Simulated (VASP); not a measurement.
# From one sheet to two: 2H-MoS2 monolayer, part 2 of 2

Aim: relax 2H-MoS2 monolayer, place its levels against the vacuum, then find how two sheets stack and bind.

VASP 6.6.1, plane waves and PAW; the level of theory is named at each step.

So far. Step 12 (A rigid stacking): Energy at zero smearing: -33.36054 eV. Step 13 (Relaxing the bilayer): The run ended after 22 ionic steps, 0.001 eV below its first step, once the forces on the free atoms met EDIFFG = -0.004.

## (14) Levels and bands of the bilayer

The same static run as for one sheet shows what the neighbour does to the levels.

File INCAR:

```
SYSTEM = MoS2
PREC = Normal
ENCUT = 350
EDIFF = 1E-06
NELM = 120
ISMEAR = 0
SIGMA = 0.03
LREAL = .FALSE.
ALGO = Fast
GGA = MK
AGGAC = 0
LUSE_VDW = .TRUE.
PARAM1 = 0.1234
PARAM2 = 1
LASPH = .TRUE.
NBANDS = 24
LORBIT = 11
LWAVE = .FALSE.
LCHARG = .FALSE.
KPAR = 4
IDIPOL = 3
LDIPOL = .TRUE.
DIPOL = 0.5 0.5 0.5
LVHAR = .TRUE.
LVACPOTAV = .TRUE.
NEDOS = 1500
```

File POSCAR:

```
MoS2
1.0
    3.1622533470      0.0000000000      0.0000000000
   -1.5811266735      2.7385917316      0.0000000000
    0.0000000000      0.0000000000     26.3863808920
Mo S
2 4
Direct
    0.3333333300      0.6666666700      0.3826249494
    0.6666666700      0.3333333300      0.6173750506
    0.6666666700      0.3333333300      0.3230476350
    0.6666666700      0.3333333300      0.4422734416
    0.3333333300      0.6666666700      0.5577265584
    0.3333333300      0.6666666700      0.6769523650
```

File KPOINTS:

```
Automatic mesh
0
Gamma
12 12 1
0 0 0
```

File KPOINTS_OPT:

```
Line mode
14
Line-mode
Reciprocal
  0.00000000   0.00000000   0.00000000 GAMMA
  0.50000000   0.00000000   0.00000000 M

  0.50000000   0.00000000   0.00000000 M
  0.33333333   0.33333333   0.00000000 K

  0.33333333   0.33333333   0.00000000 K
  0.00000000   0.00000000   0.00000000 GAMMA
```

Potentials, in the order of the species: Mo and S (PBE family, release 64).

The run is started by

```console
$ mpirun -np 4 vasp_std
```

Run time: 35 s. Hardware: 4 MPI ranks of AMD EPYC 9R45, shared host; peak memory 1.5 GiB.

Numbers from this step:

```yaml
electronic_cycles: 25
fermi_energy: -0.3341 eV
least_gap_on_mesh_and_path: 1.296 eV
least_direct_gap_on_mesh_and_path: 1.722 eV
vacuum_levels: 5.23, 5.23 eV
ionisation_potentials_of_the_upper_and_lower_face: 5.696, 5.696 eV
electron_affinities_of_the_upper_and_lower_face: 4.400, 4.400 eV
```

Electronic bands along the path, in eV, zero at the valence-band top; v1 is the highest filled band, c1 the lowest empty one:

| point | v4 | v3 | v2 | v1 | c1 | c2 | c3 | c4 |
| --- | --- | --- | --- | --- | --- | --- | --- | --- |
| Γ | -1.79 | -1.70 | -0.67 | 0.00 | 2.43 | 2.44 | 2.46 | 2.46 |
| 0.54 of the way | -1.96 | -1.65 | -1.27 | -1.20 | 1.60 | 1.88 | 1.98 | 1.99 |
| M | -1.31 | -1.21 | -1.07 | -1.02 | 1.87 | 1.89 | 2.31 | 2.44 |
| 0.46 of the way | -2.41 | -2.19 | -0.75 | -0.67 | 1.78 | 1.84 | 2.53 | 2.64 |
| K | -2.54 | -2.54 | -0.44 | -0.36 | 1.36 | 1.36 | 2.32 | 2.83 |
| 0.46 of the way | -1.53 | -1.49 | -1.19 | -1.19 | 1.30 | 1.70 | 2.07 | 2.19 |
| Γ | -1.79 | -1.70 | -0.67 | 0.00 | 2.43 | 2.44 | 2.46 | 2.52 |

Of the projections kept (Mo, S), the largest for each band there; the rest of the weight can lie on other orbitals:

| point | v4 | v3 | v2 | v1 | c1 | c2 | c3 | c4 |
| --- | --- | --- | --- | --- | --- | --- | --- | --- |
| Γ | Mo 0.65 | S 0.81 | Mo 0.82 | Mo 0.69 | S 0.51 | S 0.52 | S 0.52 | S 0.52 |
| M | S 0.79 | S 0.78 | Mo 0.70 | Mo 0.74 | Mo 0.96 | Mo 0.96 | Mo 0.92 | Mo 0.91 |
| K | S 0.61 | S 0.61 | Mo 0.86 | Mo 0.84 | Mo 0.92 | Mo 0.92 | Mo 0.79 | Mo 0.76 |
| Γ | Mo 0.65 | S 0.81 | Mo 0.82 | Mo 0.69 | S 0.52 | S 0.52 | S 0.52 | S 0.55 |

The planar average of the electrostatic potential oscillates, so the rows of the table below give means over windows of 1 Å about each position, cut where the curve ends. Its maxima inside the range that stand out by 2 % of the span (Å: eV): 9.3: -5.27, 10.9: -5.29, 13.2: 4.70, 15.5: -5.29, 17.1: -5.27. Its minima: 8.6: -14.7, 10.1: -8.75, 11.6: -14.7, 14.8: -14.7, 16.3: -8.75, 17.8: -14.7.

Zero at the Fermi level. Table of planar average of the electrostatic potential by height; means over each step:

| height (Å) | planar average of the electrostatic potential (eV) |
| --- | --- |
| 0 | 5.57 |
| 1 | 5.57 |
| 2 | 5.57 |
| 3 | 5.56 |
| 4 | 5.56 |
| 5 | 5.56 |
| 6 | 5.53 |
| 7 | 4.89 |
| 8 | -5.23 |
| 9 | -9.55 |
| 10 | -7.90 |
| 11 | -8.03 |
| 12 | -8.54 |
| 13 | 4.03 |
| 14 | -1.89 |
| 15 | -11.1 |
| 16 | -7.46 |
| 17 | -7.11 |
| 18 | -11.0 |
| 19 | 3.35 |
| 20 | 5.46 |
| 21 | 5.56 |
| 22 | 5.56 |
| 23 | 5.56 |
| 24 | 5.56 |
| 25 | 5.57 |
| 26 | 5.57 |

Density of states in the PAW spheres, an atom over height of the layer and energy from the Fermi level.

Ten even steps from '_' (0.00 states/eV) to '@' (1.63 states/eV), each cell a mean:
```
____________
____________
____________
__++____++__
::@@::::@@::
::==::::==::
------------
==**====**==
::++::::++::
..--....--..
--##----##--
--++::::++--
--**----**--
..--....--..
..::....::..
--++----++--
::++::::++::
__........__
____________
____________
____________
____________
```
Columns: height of the layer (Å) from 8.5 to 17.9 (not evenly spaced); rows upwards: energy from the Fermi level (eV) from -7.9 to 0.5.

The map of layer states is cut here 0.5 eV above the Fermi level, so it leaves out the states above that.

The vacuum level lies 5.70 eV above the highest filled level at the upper face; both faces agree, as the slab has next to no dipole.

The program found no field-free point at its default tolerance, but its printed level agrees with the flat part of the planar average.

## (15) Derived quantities

This step: monolayer and bilayer, optB86b-vdW; plane waves and PAW (VASP 6.6.1).

No new run; the numbers come from the runs before.

This step gave:

| Item | Value |
| --- | --- |
| polarisability per area of the slab or monolayer | 0.4102 Å |
| gap with spin orbit | 1.675 eV |
| binding energy | -25.74 meV/Å² |
| interlayer gap | 3.046 Å |
| bilayer gap | 1.296 eV |
| bilayer level below vacuum | 5.696 eV |
| lattice a | 3.162 Å |
| lattice b | 3.162 Å |
| thickness | 3.143 Å |
| monolayer gap | 1.754 eV |
| ionisation potential at the upper face | 6.087 eV |

VASP counts both for electrons: a positive EFIELD is a field along -c, and a positive dipole, in electrons times A, points along -c. Field, by row:

| EFIELD (eV/Å) | dipole along z of the monolayer (e Å) | energy change of the monolayer (eV) |
| --- | --- | --- |
| -0.1 | -0.02467 | -0.001235 |
| 0 | 0 | 0 |
| 0.1 | 0.02467 | -0.001235 |

Rigid sheets, 3.1 Å apart. Stackings, by row:

| stacking | energy above the lowest (meV/Å²) |
| --- | --- |
| turned by 180 degrees, shift 0.00 0.00 | 0 |
| same orientation, shift 0.33 0.67 | 0.161 |
| turned by 180 degrees, shift 0.67 0.33 | 1.765 |
| turned by 180 degrees, shift 0.33 0.67 | 16.93 |
| same orientation, shift 0.00 0.00 | 18.67 |

The polarisability is the slope of the dipole against the field, as a volume for each unit of area.

## (16) Summary of results

* lattice a: 3.16 Å
* monolayer gap: 1.75 eV
* gap with spin orbit: 1.68 eV
* binding energy: -25.7 meV/Å²
* interlayer gap: 3.05 Å
* bilayer gap: 1.30 eV
* polarisability per area of the slab or monolayer: 0.410 Å

In words: The monolayer relaxes to a = 3.162 Å and has a gap of 1.75 eV (1.68 eV with spin-orbit coupling). The ionisation potential is 6.09 eV at both faces. Of 5 rigid stackings the lowest has the upper sheet turned by 180 degrees and shifted by (0.00, 0.00) in cell vectors, and the highest lies 18.7 meV/Å² above it. Relaxed, the sheets lie 3.05 Å apart and bind by 25.7 meV/Å². The next stacking lies close, and only the lowest was relaxed, so the order could change. The second sheet narrows the gap, to 1.30 eV. All runs are without spin polarisation. The bilayer keeps the monolayer's lattice, and only high-symmetry stackings were tried. Semilocal gaps are too small. Levels against the vacuum, binding and the bilayer's gap are without spin-orbit coupling.

[Lines on the potential files, build, host, timing and source positions are cut from VASP's logs without a mark.]

[Logs are printed without paths, hosts, clocks, repeated set-up lines and the standing remarks that a program may print on its own settings, such as how far it seeks lower states.]

[Hosts, paths, dates, database ids (printed as entryN), source tags and the programs' standing remarks are cut or masked in the printed files.]

[Runs that stopped without an error message from VASP are left out.]

[In band tables of VASP the shares of atoms and orbitals are scaled to a sum of 1 inside the atoms' spheres.]
